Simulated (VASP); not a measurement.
Here is a VASP 6.6.1 calculation.

Contents of INCAR:

```
SYSTEM = Al32GaH9C3O48
  PREC = Accurate
  ENCUT = 400
  EDIFF = 1E-6
  ISMEAR = 0
  SIGMA = 0.05
  LREAL = Auto
  LASPH = .True.
  NELM = 60
  ALGO = Fast
  ISIF = 2
  LWAVE = .False.
  LCHARG = .False.
  GGA = PE
  IVDW = 12
  NBANDS = 261
  ISYM = 0
  LUSENCCL = .False.
```

KPOINTS

```
regular mesh
0
Gamma
  1 1 1
  0 0 0
```

File POSCAR:

```
Al32GaH9C3O48
1.0
    9.5180000000      0.0000000000      0.0000000000
   -4.7590000000      8.2428297932      0.0000000000
    0.0000000000      0.0000000000     23.6715122133
Al O C H Ga
32 48 3 9 1
Direct
    0.0000000000      0.0000000000      0.1970793680
    0.3333333333      0.1666666667      0.3800137447
    0.3333333333      0.1666666667      0.2678822892
    0.1666666667      0.3333333333      0.4508166659
    0.0000000000      0.0000000000      0.3593494775
    0.3333333333      0.1666666667      0.1056121796
    0.1666666667      0.3333333333      0.1764151008
    0.1666666667      0.3333333333      0.2885465564
    0.0000000000      0.5000000000      0.1970793680
    0.3333333333      0.6666666667      0.3800137447
    0.3333333333      0.6666666667      0.2678822892
    0.1666666667      0.8333333333      0.4508166659
    0.0000000000      0.5000000000      0.3593494775
    0.3333333333      0.6666666667      0.1056121796
    0.1666666667      0.8333333333      0.1764151008
    0.1666666667      0.8333333333      0.2885465564
    0.5000000000      0.0000000000      0.1970793680
    0.8333333333      0.1666666667      0.3800137447
    0.8333333333      0.1666666667      0.2678822892
    0.6666666667      0.3333333333      0.4508166659
    0.5000000000      0.0000000000      0.3593494775
    0.8333333333      0.1666666667      0.1056121796
    0.6666666667      0.3333333333      0.1764151008
    0.6666666667      0.3333333333      0.2885465564
    0.5000000000      0.5000000000      0.1970793680
    0.8333333333      0.6666666667      0.3800137447
    0.8333333333      0.6666666667      0.2678822892
    0.6666666667      0.8333333333      0.4508166659
    0.5000000000      0.5000000000      0.3593494775
    0.8333333333      0.6666666667      0.1056121796
    0.6666666667      0.8333333333      0.1764151008
    0.6666666667      0.8333333333      0.2885465564
    0.1531200000      0.0000000000      0.1410136402
    0.0000000000      0.1531200000      0.1410136402
    0.3468800000      0.3468800000      0.1410136402
    0.4864533333      0.1666666667      0.3239480170
    0.3333333333      0.3197866667      0.3239480170
    0.1802133333      0.0135466667      0.3239480170
    0.3468800000      0.0000000000      0.4154152053
    0.0000000000      0.3468800000      0.4154152053
    0.1531200000      0.1531200000      0.4154152053
    0.0135466667      0.3333333333      0.2324808286
    0.1666666667      0.1802133333      0.2324808286
    0.3197866667      0.4864533333      0.2324808286
    0.1531200000      0.5000000000      0.1410136402
    0.0000000000      0.6531200000      0.1410136402
    0.3468800000      0.8468800000      0.1410136402
    0.4864533333      0.6666666667      0.3239480170
    0.3333333333      0.8197866667      0.3239480170
    0.1802133333      0.5135466667      0.3239480170
    0.3468800000      0.5000000000      0.4154152053
    0.0000000000      0.8468800000      0.4154152053
    0.1531200000      0.6531200000      0.4154152053
    0.0135466667      0.8333333333      0.2324808286
    0.1666666667      0.6802133333      0.2324808286
    0.3197866667      0.9864533333      0.2324808286
    0.6531200000      0.0000000000      0.1410136402
    0.5000000000      0.1531200000      0.1410136402
    0.8468800000      0.3468800000      0.1410136402
    0.9864533333      0.1666666667      0.3239480170
    0.8333333333      0.3197866667      0.3239480170
    0.6802133333      0.0135466667      0.3239480170
    0.8468800000      0.0000000000      0.4154152053
    0.5000000000      0.3468800000      0.4154152053
    0.6531200000      0.1531200000      0.4154152053
    0.5135466667      0.3333333333      0.2324808286
    0.6666666667      0.1802133333      0.2324808286
    0.8197866667      0.4864533333      0.2324808286
    0.6531200000      0.5000000000      0.1410136402
    0.5000000000      0.6531200000      0.1410136402
    0.8468800000      0.8468800000      0.1410136402
    0.9864533333      0.6666666667      0.3239480170
    0.8333333333      0.8197866667      0.3239480170
    0.6802133333      0.5135466667      0.3239480170
    0.8468800000      0.5000000000      0.4154152053
    0.5000000000      0.8468800000      0.4154152053
    0.6531200000      0.6531200000      0.4154152053
    0.5135466667      0.8333333333      0.2324808286
    0.6666666667      0.6802133333      0.2324808286
    0.8197866667      0.9864533333      0.2324808286
    0.6666666667      0.8333333333      0.5340390635
    0.4350414982      0.5189037861      0.5343748123
    0.8711697791      0.7876590122      0.5343574630
    0.7384177332      0.9565552149      0.5492775540
    0.5434450081      0.7818622615      0.5492776436
    0.7181377431      0.7615823338      0.5492776419
    0.3496799398      0.5590200935      0.5223664395
    0.4492088948      0.5288884048      0.5803433016
    0.3789237084      0.3904747207      0.5231699361
    0.8581642905      0.7722907994      0.5802438446
    0.9589498749      0.7525349353      0.5204880554
    0.9236733177      0.9169229594      0.5250695665
    0.6531200000      0.6531200000      0.4956128701
```

Potentials or basis: VASP PAW PBE potentials, release 64 (Al, O, C, H, Ga_d).

Command:

```bash
$ cat potpaw_PBE.64/Al/POTCAR potpaw_PBE.64/O/POTCAR potpaw_PBE.64/C/POTCAR potpaw_PBE.64/H/POTCAR potpaw_PBE.64/Ga_d/POTCAR > POTCAR
$ mpirun -np 1 vasp_gam > vasp.out
```

**Question.** Estimate the largest force.

**Answer.** 14.532 eV/Å.

**Question.** Predict the dispersion energy per atom.

**Answer.** -0.165 eV.

**Question.** Predict the band gap on the k mesh.

**Answer.** 0.16 eV, direct.

Forces on the atoms (eV/Å):
```
Al   -0.004   0.015  -2.043
Al   -0.137  -0.271   0.641
Al   -0.046  -0.050  -0.103
Al   -0.080  -0.114  -6.429
Al   -0.311   0.065   2.260
Al    0.000  -0.001   6.556
Al   -0.008  -0.005  -0.781
Al   -0.090  -0.040   0.086
Al    0.030   0.004  -2.044
Al   -0.048   0.365   0.807
Al   -0.089   0.035  -0.055
Al   -0.005  -0.040  -6.222
Al    0.271   0.064   1.908
Al   -0.003   0.001   6.554
Al    0.011  -0.002  -0.782
Al    0.102   0.017   0.097
Al    0.000  -0.010  -2.034
Al    0.271  -0.439   0.852
Al    0.045  -0.071  -0.019
Al    0.445  -0.645  -6.305
Al    0.201  -0.440   2.194
Al    0.002   0.002   6.557
Al    0.005  -0.014  -0.809
Al    0.069  -0.131  -0.058
Al   -0.021   0.000  -2.076
Al    1.507   0.427  -0.365
Al    0.078   0.085  -0.213
Al   -4.674   9.286 -10.154
Al   -0.823  -0.864   1.021
Al    0.001   0.001   6.555
Al   -0.009   0.015  -0.792
Al   -0.099   0.162  -0.007
O     1.897   0.600  -1.447
O    -1.471   1.343  -1.451
O    -0.426  -1.943  -1.444
O     0.085  -0.020  -0.045
O     0.186   0.182  -0.065
O    -0.146   0.020  -0.145
O    -1.963  -0.486   1.441
O     1.444  -1.246   1.471
O     0.531   2.045   1.548
O    -0.119   0.151   0.099
O    -0.046  -0.145   0.114
O     0.188   0.026   0.130
O     1.900   0.603  -1.451
O    -1.472   1.341  -1.447
O    -0.427  -1.948  -1.450
O     0.463  -0.223   0.052
O    -0.069   0.105  -0.292
O    -0.152  -0.023  -0.149
O    -1.416  -0.376   1.113
O     1.085  -1.556   1.121
O     0.362   1.869   1.448
O    -0.121   0.118   0.147
O    -0.094  -0.166   0.089
O     0.165   0.044   0.114
O     1.896   0.600  -1.449
O    -1.469   1.347  -1.445
O    -0.432  -1.944  -1.443
O     0.155   0.016  -0.267
O    -0.021   0.259  -0.049
O    -0.170   0.053  -0.273
O    -1.583  -0.646   0.945
O     1.526  -0.782   1.492
O     0.286   2.175   1.448
O    -0.082   0.154   0.173
O    -0.081  -0.125   0.124
O     0.114   0.025   0.188
O     1.897   0.601  -1.438
O    -1.463   1.343  -1.443
O    -0.430  -1.949  -1.446
O    -0.015  -0.229  -0.086
O    -0.057  -0.218   0.061
O    -0.354   0.174   0.316
O    -2.357  -0.415   1.607
O     1.356  -1.605   0.977
O     0.495   1.575   1.600
O    -0.082   0.112   0.119
O    -0.042  -0.178   0.166
O     0.185  -0.010   0.111
C    -5.560   2.106   1.367
C     0.535  -0.957   0.103
C     5.388  -0.894  -0.424
H     0.322   0.506  -0.401
H    -0.859   0.611   0.249
H    -1.791   1.525   3.689
H     0.050   0.566  -0.278
H     0.061  -0.056   0.267
H     0.243  -0.440  -0.075
H     0.581  -0.151   0.360
H     1.136  -0.160  -0.016
H     0.004  -0.204  -0.468
Ga    3.639 -10.505   1.342
```

Timing: the PBE+D3(BJ) single point behind this (93 atoms in its input) took 3.9 min of wall time on one NVIDIA H100 GPU, with one MPI rank of AMD EPYC 7R13 (Zen 3). The host and GPU were shared, so the time is rough.
